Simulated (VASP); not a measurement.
Here is the system:

```
CELL_PARAMETERS angstrom
      4.00750     0.00000     0.00000
     -2.00375     3.47060     0.00000
      0.00000     0.00000    24.62677
ATOMIC_POSITIONS crystal
  Fe 0.33333 0.66667 0.31731
  Fe 0.00000 0.00000 0.35052
  Fe 0.66667 0.33333 0.38374
  Fe 0.33333 0.66667 0.41696
  Fe 0.00000 0.00000 0.45017
  Fe 0.66667 0.33333 0.48339
  Fe 0.33333 0.66667 0.51661
  Fe 0.00000 0.00000 0.54983
  Fe 0.66667 0.33333 0.58304
  Fe 0.33333 0.66667 0.61626
  Fe 0.00000 0.00000 0.64948
  Fe 0.66667 0.33333 0.68269
```
Starting moments (μB, in the order of the record's atoms Fe Fe Fe Fe Fe Fe Fe Fe Fe Fe Fe Fe): 2.5 2.5 2.5 2.5 2.5 2.5 2.5 2.5 2.5 2.5 2.5 2.5.

These are PBE GGA, VASP's PBE PAW potentials (set 64) (plane waves; VASP) values and carry that method's errors. Settings: PREC = Normal, EDIFF = 1E-5, 400 eV cut-off, 8×8×1 Γ-centred mesh, first-order Methfessel-Paxton smearing of 0.10 eV, potentials Fe.

Problem. The ions are relaxed. Give the cell that the relaxation ends in.

Solution. 
```
CELL_PARAMETERS angstrom
      4.00750     0.00000     0.00000
     -2.00375     3.47060     0.00000
      0.00000     0.00000    24.62677
ATOMIC_POSITIONS crystal
  Fe 0.33333 0.66667 0.32163
  Fe 0.00000 0.00000 0.35358
  Fe 0.66667 0.33333 0.38043
  Fe 0.33333 0.66667 0.41727
  Fe 0.00000 0.00000 0.45046
  Fe 0.66667 0.33333 0.48337
  Fe 0.33333 0.66667 0.51663
  Fe 0.00000 0.00000 0.54954
  Fe 0.66667 0.33333 0.58273
  Fe 0.33333 0.66667 0.61957
  Fe 0.00000 0.00000 0.64642
  Fe 0.66667 0.33333 0.67837
``` The cell ends with 28.40 μB, on the sites 2.82 2.24 2.43 2.25 2.17 2.08 2.08 2.17 2.25 2.43 2.24 2.82 μB.

Problem. How much energy does the relaxation gain?

Solution. The energy (σ→0) changes by -13.4 meV/atom, in 13 ionic steps.

| step | E(σ→0) (eV) | max force (eV/Å) | pressure (GPa) | volume (Å³) |
|---|---|---|---|---|
| 1 | -94.0229 | 0.800 | -1.67 | 342.52 |
| 2 | -94.1141 | 0.490 | -1.62 | 342.52 |
| 3 | -94.1698 | 0.196 | -1.33 | 342.52 |
| 4 | -94.1698 | 0.176 | -1.39 | 342.52 |
| 5 | -94.1757 | 0.092 | -1.27 | 342.52 |
| 6 | -94.1783 | 0.088 | -1.22 | 342.52 |
| 7 | -94.1798 | 0.053 | -1.13 | 342.52 |
| 8 | -94.1814 | 0.064 | -1.08 | 342.52 |
| 9 | -94.1831 | 0.047 | -0.98 | 342.52 |
| 10 | -94.1838 | 0.041 | -0.89 | 342.52 |
| 11 | -94.1836 | 0.053 | -0.71 | 342.52 |
| 12 | -94.1840 | 0.039 | -0.85 | 342.52 |
| 13 | -94.1842 | 0.011 | -0.87 | 342.52 |

The cell is a thin slab with vacuum, built from Fe (bcc): (111) face.
